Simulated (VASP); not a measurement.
Computed with RPBE GGA, VASP's PBE PAW potentials (set 64) (plane waves; VASP 6.6.1).

Input for VASP

### KPOINTS
```
Automatic mesh
0
Gamma
12 12 12
0 0 0
```

POSCAR:
```
ZrN
1
    0.0000000000     2.2900000000     2.2900000000
    2.2900000000     0.0000000000     2.2900000000
    2.2900000000     2.2900000000     0.0000000000
Zr N
1 1
Direct
  0.0000000000   0.0000000000   0.0000000000
  0.5000000000   0.5000000000   0.5000000000
```

### INCAR
```
! general
SYSTEM   =  ZrN
PREC     =  Accurate
ENCUT    =  520
LREAL    =  .False.
LASPH    =  .True.   ! aspherical one-centre terms

! electronic loop
EDIFF    =  1E-6
NELM     =  100   ! most electronic steps
ALGO     =  Normal
LMAXMIX  =  4

! smearing
ISMEAR   =  1   ! Methfessel-Paxton
SIGMA    =  0.1   ! width (eV)

! functional
GGA      =  RP   ! RPBE

! ions
IBRION   =  2
NSW      =  60   ! most ionic steps
ISIF     =  3   ! ions, shape and volume
EDIFFG   =  -0.01   ! ionic stop

! output
LWAVE    =  .False.
LCHARG   =  .False.
```

POTCAR, in this order: Zr_sv N (PBE.64 set). Program: vasp_std.

Output

OUTCAR:
```
 ion  position               nearest neighbor table
   1  0.000  0.000  0.000-   2 2.29   2 2.29   2 2.29   2 2.29   2 2.29   2 2.29
   2  0.500  0.500  0.500-   1 2.29   1 2.29   1 2.29   1 2.29   1 2.29   1 2.29
  LATTYP: Found a face centered cubic cell.
 ALAT       =     4.5800000000
 Subroutine PRICEL returns:
 Original cell was already a primitive cell.
 Subroutine GETGRP returns: Found 48 space group operations
The static configuration has the point symmetry O_h .
The dynamic configuration has the point symmetry O_h .
 Subroutine INISYM returns: Found 48 space group operations
 Subroutine IBZKPT returns following result:
 Found     72 irreducible k-points:

 Following reciprocal coordinates:
            Coordinates               Weight
  0.000000  0.000000  0.000000      1.000000
  0.083333  0.000000  0.000000      8.000000
  0.166667  0.000000  0.000000      8.000000
  0.250000  0.000000  0.000000      8.000000
  0.333333  0.000000  0.000000      8.000000
  0.416667  0.000000  0.000000      8.000000
  0.500000  0.000000  0.000000      4.000000
  0.083333  0.083333  0.000000      6.000000
  0.166667  0.083333  0.000000     24.000000
  0.250000  0.083333  0.000000     24.000000
  0.333333  0.083333  0.000000     24.000000
  0.416667  0.083333  0.000000     24.000000
  0.500000  0.083333  0.000000     24.000000
 -0.416667  0.083333  0.000000     24.000000
 -0.333333  0.083333  0.000000     24.000000
 -0.250000  0.083333  0.000000     24.000000
 -0.166667  0.083333  0.000000     24.000000
 -0.083333  0.083333  0.000000     12.000000
  0.166667  0.166667  0.000000      6.000000
  0.250000  0.166667  0.000000     24.000000
  0.333333  0.166667  0.000000     24.000000
  0.416667  0.166667  0.000000     24.000000
  0.500000  0.166667  0.000000     24.000000
 -0.416667  0.166667  0.000000     24.000000
 -0.333333  0.166667  0.000000     24.000000
 -0.250000  0.166667  0.000000     24.000000
 -0.166667  0.166667  0.000000     12.000000
  0.250000  0.250000  0.000000      6.000000
  0.333333  0.250000  0.000000     24.000000
  0.416667  0.250000  0.000000     24.000000
  0.500000  0.250000  0.000000     24.000000
 -0.416667  0.250000  0.000000     24.000000
 -0.333333  0.250000  0.000000     24.000000
 -0.250000  0.250000  0.000000     12.000000
  0.333333  0.333333  0.000000      6.000000
  0.416667  0.333333  0.000000     24.000000
  0.500000  0.333333  0.000000     24.000000
 -0.416667  0.333333  0.000000     24.000000
 -0.333333  0.333333  0.000000     12.000000
  0.416667  0.416667  0.000000      6.000000
   k-points           NKPTS =     72   k-points in BZ     NKDIM =     72   number of bands    NBANDS=     12
   number of dos      NEDOS =    301   number of ions     NIONS =      2
   total plane-waves  NPLWV =  13824
   dimension x,y,z NGX =    24 NGY =   24 NGZ =   24
   dimension x,y,z NGXF=    48 NGYF=   48 NGZF=   48
   ions per type =               1   1
   PREC   = accura    normal or accurate (medium, high low for compatibility)
   ISTART =      0    job   : 0-new  1-cont  2-samecut
   ICHARG =      2    charge: 1-file 2-atom 10-const
   ISPIN  =      1    spin polarized calculation?
   LNONCOLLINEAR =      F non collinear calculations
   LSORBIT =      F    spin-orbit coupling
   INIWAV =      1    electr: 0-lowe 1-rand  2-diag
   ENCUT  =  520.0 eV  38.22 Ry    6.18 a.u.   6.02  6.02  6.02*2*pi/ulx,y,z
   NELM   =    100;   NELMIN=  2; NELMDL= -5     # of ELM steps
   EDIFF  = 0.1E-05   stopping-criterion for ELM
   LREAL  =      F    real-space projection
   NLSPLINE    = F    spline interpolate recip. space projectors
   LMAXMIX     =    4 max onsite mixed and CHGCAR
...
```

**OSZICAR**
```
       N       E                     dE             d eps       ncg     rms          rms(c)
DAV:   1     0.134197190162E+03    0.13420E+03   -0.95809E+03  1728   0.141E+03
DAV:   2    -0.158111914893E+02   -0.15001E+03   -0.14199E+03  2064   0.373E+02
DAV:   3    -0.225130386101E+02   -0.67018E+01   -0.65483E+01  2376   0.768E+01
DAV:   4    -0.227929632064E+02   -0.27992E+00   -0.27974E+00  2380   0.140E+01
DAV:   5    -0.227978087415E+02   -0.48455E-02   -0.48450E-02  2328   0.173E+00    0.221E+01
DAV:   6    -0.194588971191E+02    0.33389E+01   -0.17178E+01  2112   0.335E+01    0.907E+00
DAV:   7    -0.194091182629E+02    0.49779E-01   -0.10910E+00  2236   0.844E+00    0.622E+00
DAV:   8    -0.194013260317E+02    0.77922E-02   -0.21032E-01  2032   0.422E+00    0.986E-01
DAV:   9    -0.193936658216E+02    0.76602E-02   -0.61960E-02  2220   0.160E+00    0.410E-01
DAV:  10    -0.193934954017E+02    0.17042E-03   -0.42110E-03  1988   0.742E-01    0.202E-01
DAV:  11    -0.193934873940E+02    0.80077E-05   -0.33031E-04  2024   0.206E-01    0.390E-02
DAV:  12    -0.193934836194E+02    0.37746E-05   -0.62733E-06  2320   0.277E-02    0.389E-03
DAV:  13    -0.193934838465E+02   -0.22706E-06   -0.24873E-07  1188   0.501E-03
   1 F= -.19393484E+02 E0= -.19393738E+02  d E =-.193935E+02
       N       E                     dE             d eps       ncg     rms          rms(c)
DAV:   1    -0.198312204781E+02   -0.43774E+00   -0.16817E+01  1744   0.489E+01    0.802E+00
DAV:   2    -0.194498118825E+02    0.38141E+00   -0.11066E+00  1792   0.124E+01    0.275E+00
DAV:   3    -0.193574975410E+02    0.92314E-01   -0.54921E-01  2508   0.689E+00    0.120E+00
DAV:   4    -0.193635188386E+02   -0.60213E-02   -0.96531E-03  2064   0.122E+00    0.641E-01
DAV:   5    -0.193698543219E+02   -0.63355E-02   -0.41284E-03  2704   0.388E-01    0.301E-01
DAV:   6    -0.193723162272E+02   -0.24619E-02   -0.35466E-03  2800   0.376E-01    0.536E-02
DAV:   7    -0.193723252504E+02   -0.90232E-05   -0.35567E-05  1992   0.716E-02    0.208E-02
DAV:   8    -0.193723248979E+02    0.35250E-06   -0.55863E-06  2252   0.320E-02
   2 F= -.19372325E+02 E0= -.19372609E+02  d E =0.211589E-01
       N       E                     dE             d eps       ncg     rms          rms(c)
DAV:   1    -0.196023455075E+02   -0.23002E+00   -0.67931E+00  1736   0.304E+01    0.548E+00
DAV:   2    -0.194298582617E+02    0.17249E+00   -0.36075E-01  1732   0.726E+00    0.165E+00
DAV:   3    -0.193985687170E+02    0.31290E-01   -0.23477E-01  2492   0.432E+00    0.836E-01
DAV:   4    -0.194016443535E+02   -0.30756E-02   -0.36720E-03  2080   0.738E-01    0.469E-01
DAV:   5    -0.194047185951E+02   -0.30742E-02   -0.22884E-03  2712   0.288E-01    0.183E-01
DAV:   6    -0.194056240143E+02   -0.90542E-03   -0.13574E-03  2776   0.244E-01    0.293E-02
DAV:   7    -0.194056254171E+02   -0.14027E-05   -0.16276E-05  1984   0.430E-02    0.142E-02
DAV:   8    -0.194056310086E+02   -0.55916E-05   -0.33999E-06  1976   0.240E-02    0.294E-03
DAV:   9    -0.194056308351E+02    0.17351E-06   -0.93127E-08   984   0.356E-03
   3 F= -.19405631E+02 E0= -.19405894E+02  d E =-.121470E-01
```

OUTCAR:
```
------------------------ aborting loop because EDIFF is reached ----------------------------------------
  FORCE on cell =-STRESS in cart. coord.  units (eV):
  Direction    XX          YY          ZZ          XY          YZ          ZX
  --------------------------------------------------------------------------------------
  Total       -0.0102385     -0.0102385     -0.0102385     -0.0000000      0.0000000      0.0000000
  in kB       -0.6655606     -0.6655606     -0.6655606     -0.0000000      0.0000000      0.0000000
  external PRESSURE =      -0.6655606 kB  Pullay stress =       0.0000000 kB
  volume of cell :       24.65
      direct lattice vectors                 reciprocal lattice vectors
     0.000000000  2.309809251  2.309809251    -0.216468091  0.216468091  0.216468091
     2.309809251  0.000000000  2.309809251     0.216468091 -0.216468091  0.216468091
     2.309809251  2.309809251 -0.000000000     0.216468091  0.216468091 -0.216468091
  FREE ENERGIE OF THE ION-ELECTRON SYSTEM (eV)
  ---------------------------------------------------
  free  energy   TOTEN  =       -19.4056308351 eV

  energy  without entropy=      -19.4064206900  energy(sigma->0) =      -19.40589412

 reached required accuracy - stopping structural energy minimisation
```
(Selected blocks of OUTCAR.)

CONTCAR:
```
ZrN
   1.00000000000000
     0.0000000000000000    2.3098092511356514    2.3098092511356514
     2.3098092511356514    0.0000000000000000    2.3098092511356514
     2.3098092511356514    2.3098092511356514   -0.0000000000000000
  Zr              N
     1     1
Direct
     0.0000000000000000    0.0000000000000000    0.0000000000000000
     0.5000000000000000    0.5000000000000000    0.5000000000000000
```

**OUTCAR**
```
 val. band max:       11.7018649314   @ k =  -0.0833   0.0833   0.0000

 cond. band min:      11.8588453489   @ k =  -0.1667   0.2500   0.0833


 Fermi energy:        11.7517903509

 k-point     1 :       0.0000    0.0000    0.0000
  band No.  band energies     occupation
      1     -37.9113      2.00000
      2     -15.5532      2.00000
      3     -15.5532      2.00000
      4     -15.5532      2.00000
      5      -4.4692      2.00000
      6       9.1477      2.00000
      7       9.1477      2.00000
      8       9.1477      2.00000
      9      11.4025      2.00001
     10      11.4025      2.00001
     11      11.4025      2.00001
     12      13.3140     -0.00000

 k-point     2 :       0.0833    0.0000    0.0000
  band No.  band energies     occupation
      1     -37.9029      2.00000
      2     -15.6320      2.00000
      3     -15.5591      2.00000
      4     -15.5591      2.00000
      5      -4.3371      2.00000
      6       8.5763      2.00000
      7       8.7663      2.00000
      8       8.7663      2.00000
      9      11.5916      2.04597
     10      11.6043      2.05750
     11      11.6043      2.05751
     12      13.8050      0.00000

 k-point     3 :       0.1667    0.0000    0.0000
  band No.  band energies     occupation
      1     -37.8799      2.00000
      2     -15.8409      2.00000
      3     -15.5752      2.00000
      4     -15.5752      2.00000
      5      -3.9761      2.00000
      6       7.4257      2.00000
      7       8.0083      2.00000
      8       8.0083      2.00000
      9      11.9213     -0.03751
     10      12.1082     -0.00001
     11      12.1082     -0.00001
     12      14.9590      0.00000

 k-point     4 :       0.2500    0.0000    0.0000
  band No.  band energies     occupation
      1     -37.8483      2.00000
      2     -16.1123      2.00000
      3     -15.5972      2.00000
      4     -15.5972      2.00000
      5      -3.4758      2.00000
      6       6.2255      2.00000
...
```

Energy and stress use the plane-wave basis of the starting cell.

The compound is ZrN in the rock salt structure. This run relaxes it. Symmetry was kept, so distortions that lower it aren't found. The electron count is odd and the run is not spin-polarised, which forces a metal.
